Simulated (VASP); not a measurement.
OSZICAR of a VASP run on CaB$_{6}$ (cab6):

### OSZICAR
```
       N       E                     dE             d eps       ncg     rms          rms(c)
DAV:   1     0.197768548565E+03    0.19777E+03   -0.15742E+04   720   0.174E+03
DAV:   2    -0.476638162695E+02   -0.24543E+03   -0.23863E+03   912   0.386E+02
DAV:   3    -0.562425448044E+02   -0.85787E+01   -0.84433E+01  1000   0.733E+01
DAV:   4    -0.565584283525E+02   -0.31588E+00   -0.31557E+00  1194   0.108E+01
DAV:   5    -0.565614884162E+02   -0.30601E-02   -0.30596E-02   982   0.101E+00    0.120E+01
DAV:   6    -0.494766441324E+02    0.70848E+01   -0.12195E+01   910   0.234E+01    0.570E+00
DAV:   7    -0.483800948189E+02    0.10965E+01   -0.78521E+00   958   0.146E+01    0.166E+00
DAV:   8    -0.483955374822E+02   -0.15443E-01   -0.14245E+00   976   0.831E+00    0.103E+00
DAV:   9    -0.483444312940E+02    0.51106E-01   -0.22924E-01   954   0.266E+00    0.190E-01
DAV:  10    -0.483451686373E+02   -0.73734E-03   -0.21674E-02  1148   0.787E-01    0.146E-01
DAV:  11    -0.483452019188E+02   -0.33281E-04   -0.48906E-04   888   0.168E-01    0.817E-02
DAV:  12    -0.483451338838E+02    0.68035E-04   -0.22987E-04   958   0.114E-01    0.263E-02
DAV:  13    -0.483451228064E+02    0.11077E-04   -0.58691E-05   964   0.501E-02    0.550E-03
DAV:  14    -0.483451227801E+02    0.26290E-07   -0.34957E-06   998   0.138E-02
   1 F= -.32589754E+02 E0= -.32589691E+02  d E =-.325898E+02
```

### Question
Which electronic solver shows in the log?

### Answer
It is blocked Davidson (ALGO = Normal, or the opening steps of other solvers). The INCAR had ALGO = Normal.

### Question
Can the final energy be trusted as converged?

### Answer
The run converged. It stopped with EDIFF = 1E-6, NELM = 100, NSW = 40 and EDIFFG = -0.02 after 1 ionic step (LDA (Ceperley-Alder, Perdew-Zunger), plane waves, VASP's LDA PAW potentials (set 64)).

The compound is CaB6 in the cab6 structure. This run relaxes it under an external pressure of 45 GPa (PSTRESS = 450), so F and E0 in the last line are enthalpies that include the PV term. The energy without it is that of the last DAV line, -48.345 eV.
